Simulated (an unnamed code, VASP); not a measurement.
# Cross-check of AgC between VASP and the unnamed code, part 2 of 2

Aim: how closely do two programs agree when they are given the same cell, functional and k mesh? The cell is generated by rule, not measured, and may not be a known phase. The cell is taken from a series of runs on this material, whose earlier steps may have relaxed, scaled, displaced or heated it; both programs get it as it stands.

VASP 6.6.1 and the unnamed code.

So far: The starting structure; VASP: zone-centre phonons, LDA.

The structure was built from a prototype and need not be the compound's stable phase.

## (3) the unnamed code: zone-centre phonons, LDA

Level of this step: the unnamed code beside VASP: Kohn-Sham DFT, plane waves, LDA (unnamed code).

The unnamed code runs on its default PAW (the set named soft_2) files.

The same cell, functional (in two slightly different forms), mesh and smearing now go to the unnamed code, which takes its cutoff from its data sets.

input.yaml reads:

```yaml
crystal:
  lattice:
    - [3.0451901394, 0.0, 0.0]
    - [0.0, 3.0451901394, 0.0]
    - [0.0, 0.0, 2.6454642229]
  atoms:
    - { symbol: Ag, position: [0.0, 0.0, 0.145] }
    - { symbol: C, position: [0.5, 0.5, 0.145] }
kpoints:
  mp_grid: { grid: [12, 12, 16] }
hamiltonian:
  xc: lda
scf:
  occupations: { method: methfessel_paxton, width: 0.15 }
output:
  eigenvalues: true
phonons:
  method: dfpt
```

On the command line:

```console
> dft run input.yaml --threads 4 --pin off --max-ram 7168MiB --backend cpu --events-out ev --progress --plain --runs-dir out
```

Numbers of over 12 decimals in the logs are rounded to 6 here.

What it wrote:

```text
Warning: crystal.symmetry: narrowed to the stabiliser of the run's FFT grids — unitary ops 16 → 8. A phonons.method: dfpt run fills in the rows of the dynamical matrix that it does not solve by its symmetry operations, which is exact only for operations that map its FFT grids onto themselves: filled in by any other, the frequencies could depend on the order in which like atoms are typed, or, by more than the grids' own error, on where the crystal sits among the grids' points. Excluded: 8 operations. The run can therefore solve more perturbations, solve them on more k-points, or both, and cost more. [rest of the remark cut]
Engine: dft, aarch64-unknown-linux-gnu
Pseudopotentials: kind: paw
Pseudopotential: Ag, paw, valence charge 19, recommended cutoff 420 eV (normal), Ag.paw
Pseudopotential: C, paw, valence charge 4, recommended cutoff 420 eV (normal), C.paw
Functional definition: SPW92
  exchange = slater_x
  correlation = pw_c
Crystal: 2 atoms, lattice volume = 24.532 Å³
Basis set: ecut = 420 eV, 473 PW (Γ), exchange–correlation on 48×48×36 points (8 copies of the dense FFT grid, shifted against one another)
Bands: 16, of which v1, the nominal top of the filled ones, is band 12 counted from 1 (11 counted from 0)
Symmetry: 16 space group operations
k-points: 441 of 2304 (irreducible under 4 space group operations, time reversal used)
Non-local potential: Ag, projectors of the file, l = 0: 3, l = 1: 2, l = 2: 2, l = 3: 1
Non-local potential: C, projectors of the file, l = 0: 2, l = 1: 2, l = 2: 1
PAW form: soft (Blöchl's): semilocal exchange-correlation on the pseudo side does not see the compensation charge
PAW frozen core: Ag, regenerated for the run's functional, and the local potential with it (the file was generated under x = pbe(κ = 0.804, μ = 0.219515), c = pbe(β = 0.066725))
PAW frozen core: C, regenerated for the run's functional, and the local potential with it (the file was generated under x = pbe(κ = 0.804, μ = 0.219515), c = pbe(β = 0.066725))
PAW one-centre angular grid: Ag, 590 points (default); XC on 64 Gauss nodes
PAW one-centre angular grid: C, 110 points (default); XC on 64 Gauss nodes
Initial density: superposition of atomic densities (neutral atoms: chi_scale 0, normalization atom), corrected by the library's trained network
Initial wavefunctions: pseudopotential atomic-orbital guess
Functional: x = slater, c = lda
SCF iter   1: F=—  HF=-7696.593900 eV  |F-HF|=—  |Δ(HF+E_count)|=         —  Δρ=1.38e-2  dr2=4.31e-2  ethr=1.77e-3  ⟨swp⟩=4.3  Hψ=30330  notcnv=0
preconditioner: auto → none  [metal: Δε(μ)=0.002 eV  Ē_g=12.588 eV  σ=0.150 eV  W_gap=0.01  n_scr=6 (ndim 8)  ℏωp=29.0 eV  f_vac=0.000  D(μ)=1.38/eV (n_scr^D=18)  sad-step TF]
SCF iter   2: F=—  HF=-7696.587866 eV  |F-HF|=—  |Δ(HF+E_count)|=   6.03e-3  S|Δr|=    0.00e0  Δρ=7.02e-3  dr2=1.26e-2  ethr=1.87e-4  ⟨swp⟩=1.0  Hψ=10584  notcnv=0
SCF iter   3: F=—  HF=-7696.585228 eV  |F-HF|=—  |Δ(HF+E_count)|=   2.64e-3  S|Δr|=    0.00e0  Δρ=1.02e-3  dr2=2.89e-4  ethr=5.46e-5  ⟨swp⟩=1.4  Hψ=7893  notcnv=0
SCF iter   4: F=—  HF=-7696.585169 eV  |F-HF|=—  |Δ(HF+E_count)|=   5.88e-5  S|Δr|=    0.00e0  Δρ=1.58e-4  dr2=2.75e-6  ethr=1.25e-6  ⟨swp⟩=2.4  Hψ=9385  notcnv=0
SCF iter   5: F=—  HF=-7696.585168 eV  |F-HF|=—  |Δ(HF+E_count)|=   4.70e-7  S|Δr|=    0.00e0  Δρ=1.83e-5  dr2=5.66e-8  ethr=1.20e-8  ⟨swp⟩=2.0  Hψ=11003  notcnv=0
SCF iter   6: F=—  HF=-7696.585166 eV  |F-HF|=—  |Δ(HF+E_count)|=   2.65e-6  S|Δr|=    0.00e0  Δρ=2.02e-6  dr2=7.05e-10  ethr=2.46e-10  ⟨swp⟩=2.7  Hψ=11626  notcnv=0
SCF iter   7: F=-7696.585166 eV  HF=-7696.585166 eV  |F-HF|=3.64e-12  |Δ(HF+E_count)|=  2.22e-10  S|Δr|=    0.00e0  Δρ=1.62e-7  dr2=5.31e-12  ethr=1.00e-12  ⟨swp⟩=4.8  Hψ=33310  notcnv=0
SCF 1 converged in 7 iterations: F = -7696.585166 eV  dr2 = 5.31e-12
  greatest PAW one-centre occupation: 1.003 electrons in one spin orbital (limit 2), on the Ag atom at site 0 (counted from 0), in its partial waves of l = 0
DFPT response loops at Γ: preconditioner auto → Kerker (q_TF=auto, 2.699 Å⁻¹) (partly filled bands, converged f_vac=0.000); β = 1.00, the filter's whole step (`scf.mixing.beta` (0.50) is not read by the response loops under this deck's `scf.mixing.preconditioner`; to damp them name `kerker` or `kerker_dos`, under which they read `scf.mixing.beta`, and type it under 1.00, their step now; both keys bind the ground state too); Broyden in place of MSR1
SCF converged after 7 iterations
Stability not checked: this state was not tested for a lower state beside it, because cold or Methfessel-Paxton smearing, or corrected tetrahedra, fill the levels in a way that the test cannot read (fill_not_monotonic; see scf.lower_state_search)
Free energy (F): -7696.585166 eV
Harris-Foulkes:  -7696.585166 eV  (|F-HF|=3.64e-12)
Internal energy: -7696.584633 eV  (E = F + TS)
E sigma→0 (E₀):  -7696.585032 eV
Entropy (-TS):   -0.000533 eV (-0.266 meV/atom)
Fermi energy:    14.635890 eV
Step filling:    the computed levels leave a gap of 0.0000 eV = 0.0 smearing widths at the electron count; against every level under it full and every level over it empty, smearing changes F+E_penalty+E_count by -0.945 meV and its σ→0 estimate by -0.812 meV
--- Per-component energies (eV) ---
  E_band       = -269.863557
  E_kinetic    = 608.251406
  E_local      = -2580.860006  (includes V_loc(G=0)·N_el)
  E_nonlocal   = 112.954393
  E_hartree    = 1148.522262
  E_xc         = -230.251310
  E_vxc        = -292.417181  (∫ρ·V_xc dr)
  E_paw        = -3858.192186  (= ΣΔE_a)
  E_vpaw       = -414.837077  (= ΣTr[D̂ρ^β])
  E_aug_tail   = 0.000267  (compensation charges beyond the density's cutoff)
  E_ewald      = -2897.797099
  E_core_change = 0.787640  (= ΣΔE_core)
  E_smearing   = -0.000533  (= −TS)
  E_closure    = -0.000000  (closes the sum)
  Σ components = -7696.585166   (vs F -7696.585166, Δ=0.00e0)
--- Band table (eV; the first three rows and the last of 441) ---
  k-point 0: bands = [... 8 lower, 10.5687, 10.5687, 13.8408, 13.8408, 16.8190, 19.5651, 27.6388, 29.6263]
  k-point 1: bands = [... 8 lower, 10.5036, 10.5036, 13.8890, 13.8890, 16.5606, 19.6036, 27.6537, 29.7800]
  k-point 2: bands = [... 8 lower, 10.3267, 10.3267, 14.0214, 14.0214, 15.8831, 19.7107, 27.6986, 29.9886]
  k-point 440: bands = [... 8 lower, 11.2083, 12.2118, 12.2118, 12.4451, 14.0619, 20.5296, 24.2176, 25.1367]
--- Phonons (Γ-DFPT): 4 representative perturbations + reference, on 441 of 2304 k-points (Σ response iterations 14) ---
  ASR residual: 8.238e-5 → 0.000e0 eV/Å²; symmetrization residual: 6.076e-7 eV/Å²
  The last average, over the group as it would stand without the narrowing to the FFT grids, took up to 3.328e-31 eV/Å² of the zone centre's force constants
  ASR residual per site (eV/Å²): 7.30e-5 8.24e-5
  Γ frequencies (cm⁻¹): 0.00 0.00 0.00 158.10 382.08 382.08
  non-analytic LO–TO correction: not included (Born effective charges unavailable; polar crystals: no LO–TO splitting at Γ)
```

Wall time 16 s (4 threads of Arm Neoverse V2, shared host).

The column dr2 measures how far the density is from self-consistency, as an energy; F and HF (Harris–Foulkes) agree once it is small.

## (4) Differences

Known differences besides the potentials themselves: the two LDA forms differ slightly; the data sets hold 23 valence electrons in the unnamed code (on its default PAW (the set named soft_2) files) and 15 in VASP; the cutoff is 420 eV in the unnamed code and 600 eV in VASP; VASP's log shows a relativistic correction to its local exchange, the unnamed code's none. Total energies have different zeros and are not compared.

Both answers:

| quantity | unnamed code | VASP | difference |
| --- | --- | --- | --- |
| optical mode 1 (cm⁻¹) | 158.1 | 153.4 | +3.08 % |
| optical mode 2 to 3 (cm⁻¹) | 382.1 | 386.2 | -1.06 % |

Modes are paired by rising frequency, not by their patterns, so a pair may set unlike modes beside each other; they are those without the splitting of longitudinal modes.

## (5) What came out

```yaml
r_m_s_difference_of_the_optical_zone_centre_modes_each_program_s_sorted_by_frequency_zone_centre_phonons_lda: 4.3 cm⁻¹
difference_in_optical_mode_1_zone_centre_phonons_lda: +3.1 %
```

What this shows: The r.m.s. difference of the optical zone-centre modes, each program's sorted by frequency is 4.3 cm⁻¹ (zone-centre phonons, LDA). The data sets hold unlike numbers of valence electrons (23 in the unnamed code and 15 in VASP), so part of the differences may come from the potentials. Among the rows given in per cent, the largest difference of the zone-centre phonons, LDA pair is in optical mode 1, +3.1 %. 1 further pair of this series is not shown here. How closely two codes agree says nothing of how well the functional describes the real material.

[Lines on the potential files, build, host, timing and source positions are cut from VASP's logs without a mark.]

[Logs are printed without paths, hosts, clocks, repeated set-up lines and the standing remarks that a program may print on its own settings, such as how far it seeks lower states.]

[Hosts, paths, dates, database ids (printed as entryN), source tags and the programs' standing remarks are cut or masked in the printed files.]

[VASP runs that did not converge can be left out without a line of their own.]
